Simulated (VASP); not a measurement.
BiSBr (a cell with a defect), 12 atoms in the cell. The cell holds a defect, 12 atoms: a = 8.253 Å, b = 9.745 Å, c = 4.064 Å, α = 89.73°, β = 89.35°, γ = 89.98°. The cell was built by a generator and needn't be a form met in nature.

- Program: VASP 6.6.1
- Task: single point
- Functional: PBE
- Potentials or basis: VASP PAW PBE potentials, release 64 (Bi_d, S, Br)
- Cutoff: 520 eV
- k mesh: 2 × 2 × 4
- Occupations: fermi-dirac, width 0.1 eV
- Spin: no spin polarisation
- Dipole correction: no
- Further INCAR settings: ALGO = Fast; EDIFF = 1e-06; NBANDS = 68

Potentials or basis: VASP PAW PBE potentials, release 64 (Bi_d, S, Br).

Command:

```bash
$ cat potpaw_PBE.64/Bi_d/POTCAR potpaw_PBE.64/S/POTCAR potpaw_PBE.64/Br/POTCAR > POTCAR
$ mpirun -np 1 vasp_std > vasp.out
```

Hardware: 1 thread of Intel(R) Xeon(R) 6975P-C (Granite Rapids), on a shared host.

Problem. Estimate the wall time of this run.

Solution. Wall time 3 min on 1 thread of Intel(R) Xeon(R) 6975P-C (Granite Rapids), on a shared host, peak memory 0.47 GiB. Counts: scf iterations 16, k points 12.
